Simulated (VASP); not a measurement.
Level of theory: optB88-vdW, VASP's PBE PAW potentials (set 64) (plane waves; VASP 6.6.1).

VASP input:

File KPOINTS:
```
k-points along high-symmetry lines
15
Line-mode
Reciprocal
  0.000000   0.000000   0.000000 ! GAMMA
  0.500000   0.000000   0.500000 ! X

  0.500000   0.000000   0.500000 ! X
  0.625000   0.250000   0.625000 ! U

  0.375000   0.375000   0.750000 ! K
  0.000000   0.000000   0.000000 ! GAMMA

  0.000000   0.000000   0.000000 ! GAMMA
  0.500000   0.500000   0.500000 ! L

  0.500000   0.500000   0.500000 ! L
  0.500000   0.250000   0.750000 ! W

  0.500000   0.250000   0.750000 ! W
  0.500000   0.000000   0.500000 ! X
```

File POSCAR:
```
HfC
2.3240010
  0.0000000000   1.0000000870   1.0000000870
  1.0000000870   0.0000000000   1.0000000870
  1.0000000870   1.0000000870   0.0000000000
Hf C
1 1
Cartesian
  0.0000000000   0.0000000000   0.0000000000
  1.0000000870   1.0000000870   1.0000000870
```

**INCAR**
```
LREAL = .FALSE.   ! projection in real space or not
GGA = BO
NELM = 100
ENCUT = 520   ! plane-wave cut-off (eV)
ISMEAR = 0   ! Gaussian
ALGO = Normal   ! blocked Davidson
AGGAC = 0.0
SIGMA = 0.05   ! width (eV)
PREC = Accurate
LORBIT = 11   ! lm-projected
LUSE_VDW = .TRUE.
LWAVE = .FALSE.
PARAM2 = 0.22
PARAM1 = 0.1833333333
LCHARG = .FALSE.
SYSTEM = HfC
ICHARG = 11   ! fixed density
LMAXMIX = 6
EDIFF = 1E-7   ! SCF stop (eV)
LASPH = .TRUE.   ! aspherical one-centre terms
```

POTCAR, in this order: Hf_pv C (PBE.64 set). Program: vasp_std. Read from the step before: CHGCAR.

What VASP printed:

### OSZICAR
```
       N       E                     dE             d eps       ncg     rms          rms(c)
DAV:   1     0.281873191413E+02    0.28187E+02   -0.79056E+03  1980   0.121E+03
DAV:   2    -0.129701968160E+02   -0.41158E+02   -0.38867E+02  2573   0.209E+02
DAV:   3    -0.144458481117E+02   -0.14757E+01   -0.14387E+01  2603   0.292E+01
DAV:   4    -0.144644538267E+02   -0.18606E-01   -0.18549E-01  2386   0.332E+00
DAV:   5    -0.144647993480E+02   -0.34552E-03   -0.34537E-03  2666   0.338E-01
DAV:   6    -0.144648063975E+02   -0.70496E-05   -0.70492E-05  2500   0.395E-02
DAV:   7    -0.144648066295E+02   -0.23200E-06   -0.23225E-06  2645   0.557E-03
DAV:   8    -0.144648066388E+02   -0.92243E-08   -0.98853E-08  1814   0.904E-04
   1 F= -.14464807E+02 E0= -.14464340E+02  d E =-.933289E-03
```

OUTCAR:
```
 val. band max:        6.2089257079   @ k =   0.5625   0.1250   0.5625

 cond. band min:       6.2495950102   @ k =   0.0714   0.0714   0.0714



 k-point     1 :       0.0000    0.0000    0.0000
  band No.  band energies     occupation
      1     -23.8108      2.00000
      2     -23.8108      2.00000
      3     -23.8108      2.00000
      4      -6.3615      2.00000
      5       6.8665      0.00000
      6       6.8665      0.00000
      7       6.8665      0.00000
      8       7.2573      0.00000
      9       7.2573      0.00000
     10       7.2573      0.00000
     11       9.2489      0.00000

 k-point     2 :       0.0357    0.0000    0.0357
  band No.  band energies     occupation
      1     -23.8192      2.00000
      2     -23.8137      2.00000
      3     -23.8137      2.00000
      4      -6.3188      2.00000
      5       6.4566      0.00000
      6       6.5987      0.00000
      7       6.5987      0.00000
      8       7.1961      0.00000
      9       7.5865      0.00000
     10       7.5865      0.00000
     11       9.2683      0.00000

 k-point     3 :       0.0714    0.0000    0.0714
  band No.  band energies     occupation
      1     -23.8438      2.00000
      2     -23.8222      2.00000
      3     -23.8222      2.00000
      4      -6.1934      2.00000
      5       5.6428      2.00000
      6       6.2603      0.17421
      7       6.2603      0.17419
      8       7.0224      0.00000
      9       8.1066      0.00000
     10       8.1066      0.00000
     11       9.3262      0.00000

 k-point     4 :       0.1071    0.0000    0.1071
  band No.  band energies     occupation
      1     -23.8829      2.00000
      2     -23.8360      2.00000
      3     -23.8360      2.00000
      4      -5.9938      2.00000
      5       4.7750      2.00000
      6       5.9763      2.00000
      7       5.9763      2.00000
      8       6.7611      0.00000
      9       8.6852      0.00000
     10       8.6852      0.00000
...
```

The density is held fixed in this step, so its total energy and stress have no physical meaning. Unless said otherwise, spin-orbit coupling is left out, though it shifts the bands of the heavy elements here.

The compound is HfC in the rock salt structure. It was relaxed first. It is a metal at this level: bands cross the Fermi level, so the "val. band max" and "cond. band min" lines give only the nearest filled and empty levels among the sampled k-points, not a band gap.
